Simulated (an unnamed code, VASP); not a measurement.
**SnSeS: VASP beside the unnamed code**

```
CELL_PARAMETERS angstrom
3.25539 0.00000 0.00000
-1.62769 2.81925 0.00000
0.00000 0.00000 32.00000
ATOMIC_POSITIONS crystal
Sn 0.00000 0.00000 0.50000
S 0.33333 0.66667 0.54775
Se 0.33333 0.66667 0.45225
```

The cell was built by a generator and needn't be a form met in nature.

Alike in both runs: task single point; functional PBE; dispersion D3(BJ); k mesh 6 × 6 × 1; occupations gaussian, width 0.1 eV; no spin polarisation.

|  | VASP | unnamed code |
| --- | --- | --- |
| version | VASP 6.6.1 | unnamed code |
| potentials or method | VASP PAW PBE potentials, release 64 (Sn_d, S, Se) | scalar-relativistic, plane waves, PAW |
| plane-wave cutoff (eV) | 520 | 420 |
| valence electrons in the cell | 26 | 36 |

|  | VASP | unnamed code | unnamed code less VASP |
| --- | --- | --- | --- |
| gap on the k mesh at the Fermi level (eV) | 0.20 | 0.20 | +0.005 |
| least direct gap on the mesh (eV) | 1.36 | 1.36 | +0.007 |
| rms of the force components (eV/Å) | 2.449 | 2.428 | -0.0205 |

Atom by atom the forces differ by 0.031 eV/Å (rms over components). With one functional, cell and mesh, what is left measures potentials, basis and numerics. The two sets of potentials don't hold the same shells in valence.

Caveats: spin-orbit coupling is left out, which moves the levels of the heavy elements.

How long it took:

- unnamed code: 5.1 s of wall time on 1 thread of an Intel Xeon Platinum 8488C (Sapphire Rapids), started by `dft run input.yaml --threads 1 --pin off --max-ram 3072MiB --backend cpu --events-out ev --progress --plain --runs-dir out`.

Each time is that of a single run on a host shared with other jobs, which can slow it. A run may also have computed things that aren't shown. The unnamed code was a development build. These times show the scale of the cost.
